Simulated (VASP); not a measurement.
All values below come from PBE GGA, VASP's PBE PAW potentials (set 64) (plane waves; VASP).

VASP input:

KPOINTS:
```
Automatic mesh
0
Gamma
1 1 1
0.5 0.5 0.5
```

POSCAR:
```
MnSi
1
    4.4389590000     0.0000000000     0.0000000000
    0.0000000000     4.4389590000     0.0000000000
    0.0000000000     0.0000000000     4.4389590000
Mn Si
4 4
Direct
  0.3635400000   0.1364600000   0.8635400000
  0.1364600000   0.8635400000   0.3635400000
  0.8635400000   0.3635400000   0.1364600000
  0.6364600000   0.6364600000   0.6364600000
  0.6542200000   0.8457800000   0.1542200000
  0.8457800000   0.1542200000   0.6542200000
  0.1542200000   0.6542200000   0.8457800000
  0.3457800000   0.3457800000   0.3457800000
```

INCAR:
```
ALGO = Normal   ! blocked Davidson
IBRION = 2   ! conjugate gradients
ISMEAR = -1   ! Fermi-Dirac
LCHARG = .FALSE.
NELM = 100
GGA = PE   ! PBE
LASPH = .TRUE.   ! aspherical one-centre terms
PREC = Accurate
EDIFFG = -0.01
EDIFF = 1E-6   ! SCF stop (eV)
SYSTEM = MnSi
NSW = 50   ! most ionic steps
LWAVE = .FALSE.
LREAL = .FALSE.
SIGMA = 0.1   ! width (eV)
ENCUT = 180   ! plane-wave cut-off (eV)
ISIF = 3
ISPIN = 2
LORBIT = 11   ! lm-projected
LMAXMIX = 4   ! l cut-off of mixed one-centre charges
```

POTCAR, in this order: Mn_pv Si (PBE.64 set). Program: vasp_std. The INCAR's line for the spin-polarised start is left out here.

Output

### OSZICAR
```
       N       E                     dE             d eps       ncg     rms          rms(c)
DAV:   1     0.392551139054E+03    0.39255E+03   -0.20898E+04   224   0.795E+02
DAV:   2    -0.383207968699E+02   -0.43087E+03   -0.40952E+03   208   0.286E+02
DAV:   3    -0.587933913338E+02   -0.20473E+02   -0.19566E+02   224   0.627E+01
DAV:   4    -0.591399533106E+02   -0.34656E+00   -0.34489E+00   216   0.727E+00
DAV:   5    -0.591438203296E+02   -0.38670E-02   -0.38663E-02   208   0.743E-01    0.489E+01
DAV:   6    -0.551220035142E+02    0.40218E+01   -0.66057E+01   208   0.452E+01    0.195E+01
DAV:   7    -0.545514790259E+02    0.57052E+00   -0.12207E+01   208   0.182E+01    0.129E+01
DAV:   8    -0.544817905276E+02    0.69688E-01   -0.69619E-01   208   0.276E+00    0.629E+00
DAV:   9    -0.544280931207E+02    0.53697E-01   -0.28236E-01   208   0.302E+00    0.940E-01
DAV:  10    -0.544290064945E+02   -0.91337E-03   -0.12914E-02   200   0.483E-01    0.467E-01
DAV:  11    -0.544289193569E+02    0.87138E-04   -0.16904E-03   200   0.165E-01    0.181E-01
DAV:  12    -0.544290372589E+02   -0.11790E-03   -0.14430E-04   200   0.626E-02    0.500E-02
DAV:  13    -0.544290318207E+02    0.54382E-05   -0.26787E-05   200   0.246E-02    0.181E-02
DAV:  14    -0.544290300850E+02    0.17356E-05   -0.28118E-06   144   0.837E-03    0.874E-03
DAV:  15    -0.544290288239E+02    0.12612E-05   -0.58081E-07    96   0.437E-03    0.180E-03
DAV:  16    -0.544290287125E+02    0.11142E-06   -0.93168E-08    96   0.165E-03
   1 F= -.54429029E+02 E0= -.54413479E+02  d E =-.544290E+02  mag=    11.9511
       N       E                     dE             d eps       ncg     rms          rms(c)
```

### OUTCAR
```
------------------------ aborting loop because EDIFF is reached ----------------------------------------
  FORCE on cell =-STRESS in cart. coord.  units (eV):
  Direction    XX          YY          ZZ          XY          YZ          ZX
  --------------------------------------------------------------------------------------
  Total     -112.6573679   -112.6573679   -112.6573679      0.0000000      0.0000000      0.0000000
  in kB    -2063.6059974  -2063.6059974  -2063.6059974      0.0000000      0.0000000      0.0000000
  external PRESSURE =   -2063.6059974 kB  Pullay stress =       0.0000000 kB
  volume of cell :       87.47
      direct lattice vectors                 reciprocal lattice vectors
     4.438959000  0.000000000  0.000000000     0.225278044  0.000000000  0.000000000
     0.000000000  4.438959000  0.000000000     0.000000000  0.225278044  0.000000000
     0.000000000  0.000000000  4.438959000     0.000000000  0.000000000  0.225278044
 POSITION                                       TOTAL-FORCE (eV/Angst)
 -----------------------------------------------------------------------------------
      1.61374      0.60574      3.83322        -1.080248      1.080248     -1.080248
      0.60574      3.83322      1.61374         1.080248     -1.080248     -1.080248
      3.83322      1.61374      0.60574        -1.080248     -1.080248      1.080248
      2.82522      2.82522      2.82522         1.080248      1.080248      1.080248
      2.90406      3.75438      0.68458         0.415575     -0.415575      0.415575
      3.75438      0.68458      2.90406        -0.415575      0.415575      0.415575
      0.68458      2.90406      3.75438         0.415575      0.415575     -0.415575
      1.53490      1.53490      1.53490        -0.415575     -0.415575     -0.415575
 -----------------------------------------------------------------------------------
    total drift:                               -0.000005     -0.000002     -0.000000
  FREE ENERGIE OF THE ION-ELECTRON SYSTEM (eV)
  ---------------------------------------------------
  free  energy   TOTEN  =       -54.4290287125 eV

  energy  without entropy=      -54.3979288709  energy(sigma->0) =      -54.41347879

 total charge

# of ion       s       p       d       tot
------------------------------------------
    1        0.433   6.410   5.745  12.588
    2        0.433   6.410   5.745  12.588
    3        0.433   6.410   5.745  12.588
    4        0.433   6.410   5.745  12.588
    5        0.787   0.929   0.000   1.716
    6        0.787   0.929   0.000   1.716
    7        0.787   0.929   0.000   1.716
    8        0.787   0.929   0.000   1.716
--------------------------------------------------
tot          4.881  29.356  22.978  57.216

 magnetization (x)

# of ion       s       p       d       tot
------------------------------------------
    1        0.023   0.059   2.823   2.906
    2        0.023   0.059   2.823   2.906
    3        0.023   0.059   2.823   2.906
    4        0.023   0.059   2.823   2.906
    5       -0.012  -0.013   0.000  -0.024
    6       -0.012  -0.013   0.000  -0.024
    7       -0.012  -0.013   0.000  -0.024
    8       -0.012  -0.013   0.000  -0.024
--------------------------------------------------
tot          0.046   0.186  11.294  11.526
```
(Selected blocks of OUTCAR.)

File stdout:
```
...
       N       E                     dE             d eps       ncg     rms          rms(c)
DAV:   1     0.392551139054E+03    0.39255E+03   -0.20898E+04   224   0.795E+02
DAV:   2    -0.383207968699E+02   -0.43087E+03   -0.40952E+03   208   0.286E+02
DAV:   3    -0.587933913338E+02   -0.20473E+02   -0.19566E+02   224   0.627E+01
DAV:   4    -0.591399533106E+02   -0.34656E+00   -0.34489E+00   216   0.727E+00
DAV:   5    -0.591438203296E+02   -0.38670E-02   -0.38663E-02   208   0.743E-01    0.489E+01
DAV:   6    -0.551220035142E+02    0.40218E+01   -0.66057E+01   208   0.452E+01    0.195E+01
DAV:   7    -0.545514790259E+02    0.57052E+00   -0.12207E+01   208   0.182E+01    0.129E+01
DAV:   8    -0.544817905276E+02    0.69688E-01   -0.69619E-01   208   0.276E+00    0.629E+00
DAV:   9    -0.544280931207E+02    0.53697E-01   -0.28236E-01   208   0.302E+00    0.940E-01
DAV:  10    -0.544290064945E+02   -0.91337E-03   -0.12914E-02   200   0.483E-01    0.467E-01
DAV:  11    -0.544289193569E+02    0.87138E-04   -0.16904E-03   200   0.165E-01    0.181E-01
DAV:  12    -0.544290372589E+02   -0.11790E-03   -0.14430E-04   200   0.626E-02    0.500E-02
DAV:  13    -0.544290318207E+02    0.54382E-05   -0.26787E-05   200   0.246E-02    0.181E-02
DAV:  14    -0.544290300850E+02    0.17356E-05   -0.28118E-06   144   0.837E-03    0.874E-03
DAV:  15    -0.544290288239E+02    0.12612E-05   -0.58081E-07    96   0.437E-03    0.180E-03
DAV:  16    -0.544290287125E+02    0.11142E-06   -0.93168E-08    96   0.165E-03
   1 F= -.54429029E+02 E0= -.54413479E+02  d E =-.544290E+02  mag=    11.9511
 curvature:   0.00 expect dE= 0.000E+00 dE for cont linesearch  0.000E+00
 trial: gam= 0.00000 g(F)=  0.776E+00 g(S)=  0.230E+03 ort = 0.000E+00 (trialstep = 0.100E+01)
 search vector abs. value=  0.230E+03
 bond charge predicted
       N       E                     dE             d eps       ncg     rms          rms(c)

 -----------------------------------------------------------------------------
|                                                                             |
|     EEEEEEE  RRRRRR   RRRRRR   OOOOOOO  RRRRRR      ###     ###     ###     |
|     E        R     R  R     R  O     O  R     R     ###     ###     ###     |
|     E        R     R  R     R  O     O  R     R     ###     ###     ###     |
|     EEEEE    RRRRRR   RRRRRR   O     O  RRRRRR       #       #       #      |
|     E        R   R    R   R    O     O  R   R                               |
|     E        R    R   R    R   O     O  R    R      ###     ###     ###     |
|     EEEEEEE  R     R  R     R  OOOOOOO  R     R     ###     ###     ###     |
|                                                                             |
|     ERROR FEXCF: supplied exchange-correlation table                        |
|      is too small, maximal index : 12123                                    |
|                                                                             |
|       ---->  I REFUSE TO CONTINUE WITH THIS SICK JOB ... BYE!!! <----       |
|                                                                             |
 -----------------------------------------------------------------------------
```

VASP stops with an error: ERROR FEXCF: supplied exchange-correlation table is too small, maximal index : 12123 ----> I REFUSE TO CONTINUE WITH THIS SICK JOB ... BYE!!! <----

The run did not end as a converged relaxation. At this cut-off the stress carries a Pulay error, which pulls relaxed volumes low. The run has a spin-polarised start. Other spin orders were not tried in this run.

The structure comes from a computed database's MnSi entry; how it stands against other phases isn't given here. The cell was not relaxed at this level. The k-mesh is coarse (spacing up to 1.42 per Å, 2π included), so the numbers may not be converged in it. The run is one of a series of settings (EDIFFG = -0.01, ENCUT = 180, IBRION = 2, ISIF = 3, NSW = 50, KPOINTS 1×1×1 Γ-centred mesh shifted by (0.5, 0.5, 0.5) against the base run), some of them coarse on purpose.
